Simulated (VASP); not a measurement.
Output of a VASP run:

OSZICAR:
```
...
DAV:  14    -0.322261910727E+02   -0.48992E-04   -0.15622E-05   506   0.246E-02    0.927E-03
DAV:  15    -0.322262346473E+02   -0.43575E-04   -0.34386E-06   516   0.128E-02    0.562E-03
DAV:  16    -0.322262928802E+02   -0.58233E-04   -0.54187E-06   498   0.158E-02    0.420E-03
DAV:  17    -0.322263336355E+02   -0.40755E-04   -0.54053E-06   496   0.134E-02    0.435E-03
DAV:  18    -0.322263502891E+02   -0.16654E-04   -0.18224E-06   490   0.959E-03    0.354E-03
DAV:  19    -0.322263515281E+02   -0.12390E-05   -0.34613E-07   424   0.425E-03
   1 F= -.32226352E+02 E0= -.32226352E+02  d E =-.322264E+02
       N       E                     dE             d eps       ncg     rms          rms(c)
DAV:   1    -0.322264609803E+02   -0.11069E-03   -0.11439E-01   656   0.187E+00    0.404E-02
DAV:   2    -0.322266172679E+02   -0.15629E-03   -0.18179E-03   710   0.220E-01    0.174E-02
DAV:   3    -0.322266096630E+02    0.76048E-05   -0.13356E-05   486   0.327E-02    0.114E-02
DAV:   4    -0.322266024978E+02    0.71652E-05   -0.82582E-06   424   0.385E-02
   2 F= -.32226602E+02 E0= -.32226602E+02  d E =-.250970E-03
       N       E                     dE             d eps       ncg     rms          rms(c)
DAV:   1    -0.322255663220E+02    0.10433E-02   -0.96735E-01   644   0.542E+00    0.118E-01
DAV:   2    -0.322268862496E+02   -0.13199E-02   -0.15318E-02   704   0.638E-01    0.512E-02
DAV:   3    -0.322268062625E+02    0.79987E-04   -0.12077E-04   728   0.999E-02    0.321E-02
DAV:   4    -0.322267337627E+02    0.72500E-04   -0.60423E-05   656   0.105E-01    0.161E-02
DAV:   5    -0.322266949770E+02    0.38786E-04   -0.83247E-05   710   0.104E-01    0.803E-03
DAV:   6    -0.322267153307E+02   -0.20354E-04   -0.40660E-05   714   0.500E-02    0.110E-02
DAV:   7    -0.322267155046E+02   -0.17386E-06   -0.25231E-06   424   0.120E-02
   3 F= -.32226716E+02 E0= -.32226716E+02  d E =-.363977E-03
       N       E                     dE             d eps       ncg     rms          rms(c)
DAV:   1    -0.322266581028E+02    0.57228E-04   -0.75231E-02   644   0.151E+00    0.343E-02
DAV:   2    -0.322267774413E+02   -0.11934E-03   -0.12012E-03   698   0.177E-01    0.143E-02
DAV:   3    -0.322267845900E+02   -0.71487E-05   -0.86093E-06   482   0.242E-02    0.978E-03
DAV:   4    -0.322267933680E+02   -0.87779E-05   -0.59724E-06   486   0.258E-02
   4 F= -.32226793E+02 E0= -.32226793E+02  d E =-.441840E-03
       N       E                     dE             d eps       ncg     rms          rms(c)
DAV:   1    -0.322267236829E+02    0.60907E-04   -0.20981E-01   650   0.252E+00    0.598E-02
DAV:   2    -0.322269938788E+02   -0.27020E-03   -0.30614E-03   698   0.283E-01    0.282E-02
DAV:   3    -0.322269935484E+02    0.33043E-06   -0.23160E-05   542   0.391E-02    0.164E-02
DAV:   4    -0.322269944334E+02   -0.88506E-06   -0.82310E-06   406   0.322E-02
   5 F= -.32226994E+02 E0= -.32226994E+02  d E =-.201065E-03
       N       E                     dE             d eps       ncg     rms          rms(c)
DAV:   1    -0.322263848139E+02    0.60873E-03   -0.61071E-01   644   0.429E+00    0.104E-01
DAV:   2    -0.322271593479E+02   -0.77453E-03   -0.88166E-03   668   0.482E-01    0.496E-02
DAV:   3    -0.322271578673E+02    0.14806E-05   -0.71257E-05   704   0.673E-02    0.283E-02
DAV:   4    -0.322271616009E+02   -0.37336E-05   -0.23509E-05   550   0.514E-02
   6 F= -.32227162E+02 E0= -.32227162E+02  d E =-.368233E-03
```

File OUTCAR:
```
------------------------ aborting loop because EDIFF is reached ----------------------------------------
  FORCE on cell =-STRESS in cart. coord.  units (eV):
  Direction    XX          YY          ZZ          XY          YZ          ZX
  --------------------------------------------------------------------------------------
  Total       -5.1881326     -5.1881301     -1.9286332      0.0000000     -0.0000000      0.0000000
  in kB      -25.7121549    -25.7121421     -9.5582204      0.0000000     -0.0000000      0.0000000
  external PRESSURE =     -20.3275058 kB  Pullay stress =       0.0000000 kB
  volume of cell :      323.28
      direct lattice vectors                 reciprocal lattice vectors
     3.881151141  0.000000000  0.000000000     0.257655516  0.148757518  0.000000000
    -1.940575570  3.361174651  0.000000000     0.000000000  0.297515037  0.000000000
     0.000000000  0.000000000 24.781725582     0.000000000  0.000000000  0.040352315
 POSITION                                       TOTAL-FORCE (eV/Angst)
 -----------------------------------------------------------------------------------
      1.94058      1.12039      8.41404        -0.000000      0.000000      0.006604
     -0.00000      2.24078     11.60178        -0.000000      0.000000     -0.017912
      0.00000      0.00000     10.01092        -0.000000      0.000000     -0.008594
      0.00000      0.00000     14.77080        -0.000000      0.000000      0.008594
      1.94058      1.12039     13.17995         0.000000     -0.000000      0.017912
     -0.00000      2.24078     16.36768         0.000000     -0.000000     -0.006604
     -0.00000      2.24078      9.22046        -0.000000     -0.000000     -0.021563
      0.00000      0.00000     12.39086        -0.000000      0.000000     -0.000000
      1.94058      1.12039     15.56127        -0.000000      0.000000      0.021563
 -----------------------------------------------------------------------------------
    total drift:                                0.000000      0.000000      0.000000
  FREE ENERGIE OF THE ION-ELECTRON SYSTEM (eV)
  ---------------------------------------------------
  free  energy   TOTEN  =       -32.2271616009 eV

  energy  without entropy=      -32.2271616009  energy(sigma->0) =      -32.22716160

 reached required accuracy - stopping structural energy minimisation
```
(Selected blocks of OUTCAR.)

**POSCAR**
```
CdF2(111) slab
1
    3.8811511408    -0.0000000000    -0.0000000000
   -1.9405755704     3.3611746513     0.0000000000
    0.0000000000     0.0000000000    24.7817255818
F Cd
6 3
Direct
  0.6666670000   0.3333330000   0.3401570000
  0.3333330000   0.6666670000   0.4680310000
  0.0000000000   0.0000000000   0.4040940000
  0.0000000000   0.0000000000   0.5959060000
  0.6666670000   0.3333330000   0.5319690000
  0.3333330000   0.6666670000   0.6598430000
  0.3333330000   0.6666670000   0.3721260000
  0.0000000000   0.0000000000   0.5000000000
  0.6666670000   0.3333330000   0.6278740000
```

**Question.** Reconstruct the remaining input files.

**Answer.** One answer among several that fit: the input of the run itself, PBE GGA, plane waves, VASP's PBE PAW potentials (set 64).

**KPOINTS**
```
kpoints
0
G
  6 6 1
```

**INCAR**
```
LDIPOL = T
LMAXMIX = 4   # l cut-off of mixed one-centre charges
PREC = Normal
ISMEAR = 0   # Gaussian
LCHARG = F
ALGO = Normal   # blocked Davidson
SIGMA = 0.05   # width (eV)
LASPH = T   # aspherical one-centre terms
NSW = 50
EDIFF = 1E-5
LWAVE = T
DIPOL = 0.5 0.5 0.5
ISIF = 2
EDIFFG = -0.03
IDIPOL = 3
NELMIN = 4
NELM = 100
LREAL = F   # projection in real space or not
IBRION = 2
GGA = PE   # PBE
ENCUT = 450   # plane-wave cut-off (eV)
SYSTEM = CdF2(111) slab
```

POTCAR, in this order: F Cd (PBE.64 set). Program: vasp_std.

At this cut-off the stress carries a Pulay error, which pulls relaxed volumes low.

The cell is a thin slab with vacuum, built from CdF2 (fluorite): (111) face.
